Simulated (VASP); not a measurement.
Calculation: PBE GGA, VASP's PBE PAW potentials (set 64) (plane waves; VASP).

Input for VASP

INCAR:
```
SYSTEM = MgS
PREC = Normal
ENCUT = 400
EDIFF = 1E-5
NELM = 100
ALGO = Fast
LREAL = .FALSE.
LASPH = .TRUE.
ISMEAR = 0
SIGMA = 0.05
GGA = PE
LWAVE = .FALSE.
LCHARG = .FALSE.
NELMIN = 4
IBRION = 2
ISIF = 2
NSW = 20
EDIFFG = -0.03
```

**POSCAR**
```
MgS
1
    0.0000000000     2.8459716758     2.8459716758
    2.8459716758     0.0000000000     2.8459716758
    2.8459716758     2.8459716758     0.0000000000
Mg S
1 1
Direct
  0.0000000000   0.0000000000   0.0000000000
  0.7500000000   0.7500000000   0.7500000000
```

**KPOINTS**
```
Automatic mesh
0
Gamma
8 8 8
0 0 0
```

POTCAR, in this order: Mg S (PBE.64 set). Program: vasp_std.

What VASP printed:

File OUTCAR:
```
 ion  position               nearest neighbor table
   1  0.000  0.000  0.000-   2 2.46   2 2.46   2 2.46   2 2.46
   2  0.750  0.750  0.750-   1 2.46   1 2.46   1 2.46   1 2.46
  LATTYP: Found a face centered cubic cell.
 ALAT       =     5.6919433516
 Subroutine PRICEL returns:
 Original cell was already a primitive cell.
 Subroutine GETGRP returns: Found 24 space group operations
The static configuration has the point symmetry T_d .
The dynamic configuration has the point symmetry T_d .
 Subroutine INISYM returns: Found 24 space group operations
 Subroutine IBZKPT returns following result:
 Found     29 irreducible k-points:

 Following reciprocal coordinates:
            Coordinates               Weight
  0.000000  0.000000  0.000000      1.000000
  0.125000  0.000000  0.000000      8.000000
  0.250000  0.000000  0.000000      8.000000
  0.375000  0.000000  0.000000      8.000000
  0.500000  0.000000  0.000000      4.000000
  0.125000  0.125000  0.000000      6.000000
  0.250000  0.125000  0.000000     24.000000
  0.375000  0.125000  0.000000     24.000000
  0.500000  0.125000  0.000000     24.000000
 -0.375000  0.125000  0.000000     24.000000
 -0.250000  0.125000  0.000000     24.000000
 -0.125000  0.125000  0.000000     12.000000
  0.250000  0.250000  0.000000      6.000000
  0.375000  0.250000  0.000000     24.000000
  0.500000  0.250000  0.000000     24.000000
 -0.375000  0.250000  0.000000     24.000000
 -0.250000  0.250000  0.000000     12.000000
  0.375000  0.375000  0.000000      6.000000
  0.500000  0.375000  0.000000     24.000000
 -0.375000  0.375000  0.000000     12.000000
  0.500000  0.500000  0.000000      3.000000
  0.375000  0.250000  0.125000     24.000000
  0.500000  0.250000  0.125000     48.000000
 -0.375000  0.250000  0.125000     24.000000
...
```

### OSZICAR
```
       N       E                     dE             d eps       ncg     rms          rms(c)
DAV:   1     0.194655333877E+02    0.19466E+02   -0.30696E+03   488   0.634E+02
DAV:   2    -0.799601296828E+01   -0.27462E+02   -0.26503E+02   648   0.970E+01
DAV:   3    -0.898811063753E+01   -0.99210E+00   -0.99210E+00   568   0.247E+01
DAV:   4    -0.899279359289E+01   -0.46830E-02   -0.46830E-02   792   0.199E+00
DAV:   5    -0.899279623237E+01   -0.26395E-05   -0.26395E-05   552   0.442E-02    0.399E+00
RMM:   6    -0.849609366000E+01    0.49670E+00   -0.71647E-01   464   0.478E+00    0.308E+00
RMM:   7    -0.846689871608E+01    0.29195E-01   -0.32565E-01   464   0.343E+00    0.223E+00
RMM:   8    -0.847884592141E+01   -0.11947E-01   -0.43948E-02   464   0.154E+00    0.113E+00
RMM:   9    -0.847249527053E+01    0.63507E-02   -0.86819E-03   464   0.619E-01    0.417E-01
RMM:  10    -0.847270972203E+01   -0.21445E-03   -0.68860E-03   464   0.534E-01    0.263E-01
RMM:  11    -0.847258206154E+01    0.12766E-03   -0.39565E-04   464   0.186E-01    0.144E-01
RMM:  12    -0.847252923198E+01    0.52830E-04   -0.14828E-04   464   0.103E-01    0.382E-02
RMM:  13    -0.847252773468E+01    0.14973E-05   -0.43634E-05   454   0.541E-02
   1 F= -.84725277E+01 E0= -.84725277E+01  d E =-.847253E+01
```

### OUTCAR
```
------------------------ aborting loop because EDIFF is reached ----------------------------------------
  FORCE on cell =-STRESS in cart. coord.  units (eV):
  Direction    XX          YY          ZZ          XY          YZ          ZX
  --------------------------------------------------------------------------------------
  Total        0.0132070      0.0132070      0.0132070      0.0000000     -0.0000000     -0.0000000
  in kB        0.4589801      0.4589801      0.4589801      0.0000000     -0.0000000     -0.0000000
  external PRESSURE =       0.4589801 kB  Pullay stress =       0.0000000 kB
  volume of cell :       46.10
      direct lattice vectors                 reciprocal lattice vectors
     0.000000000  2.845971676  2.845971676    -0.175686921  0.175686921  0.175686921
     2.845971676  0.000000000  2.845971676     0.175686921 -0.175686921  0.175686921
     2.845971676  2.845971676  0.000000000     0.175686921  0.175686921 -0.175686921
 POSITION                                       TOTAL-FORCE (eV/Angst)
 -----------------------------------------------------------------------------------
      0.00000      0.00000      0.00000        -0.000000      0.000000      0.000000
      4.26896      4.26896      4.26896         0.000000     -0.000000     -0.000000
 -----------------------------------------------------------------------------------
    total drift:                               -0.000008     -0.000008     -0.000008
  FREE ENERGIE OF THE ION-ELECTRON SYSTEM (eV)
  ---------------------------------------------------
  free  energy   TOTEN  =        -8.4725277347 eV

  energy  without entropy=       -8.4725277347  energy(sigma->0) =       -8.47252773

 reached required accuracy - stopping structural energy minimisation
```
(Selected blocks of OUTCAR.)

The structure comes from a computed database's MgS entry (F-43m); how it stands against other phases isn't given here. It was relaxed first.
